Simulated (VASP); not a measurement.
MgSe (space group F-43m): computed properties

Level of theory: r2SCAN meta-GGA, VASP's PBE PAW potentials (set 64) (plane waves; VASP 6.6.1).

```
Quantity                                                                          Result
-----------------------------------------------  ---------------------------------------
space group                                                                  F-43m (216)
cell                                             a = b = c = 5.938 Å, α = β = γ = 90.00°
volume per atom                                                            26.17 Å³/atom
band gap (over mesh and band path)                                               3.34 eV
smallest direct gap (over mesh and band path)                                    3.34 eV
band-edge character without spin-orbit coupling                           direct, Γ to Γ
band gap with spin-orbit coupling                                                3.22 eV
density                                                                       3.28 g/cm³
```

```cif
data_MgSe
_chemical_formula_sum 'Mg1 Se1'
_space_group_name_H-M_alt 'P 1'
_space_group_IT_number 1
_cell_length_a 4.19870
_cell_length_b 4.19870
_cell_length_c 4.19870
_cell_angle_alpha 60.000
_cell_angle_beta 60.000
_cell_angle_gamma 60.000
loop_
_space_group_symop_operation_xyz
  'x, y, z'
loop_
_atom_site_label
_atom_site_type_symbol
_atom_site_fract_x
_atom_site_fract_y
_atom_site_fract_z
_atom_site_occupancy
Mg1 Mg 0.00000 0.00000 0.00000 1
Se1 Se 0.25000 0.25000 0.25000 1
```

The structure comes from a computed database's MgSe entry (F-43m); how it stands against other phases isn't given here. The cell was not relaxed at this level.
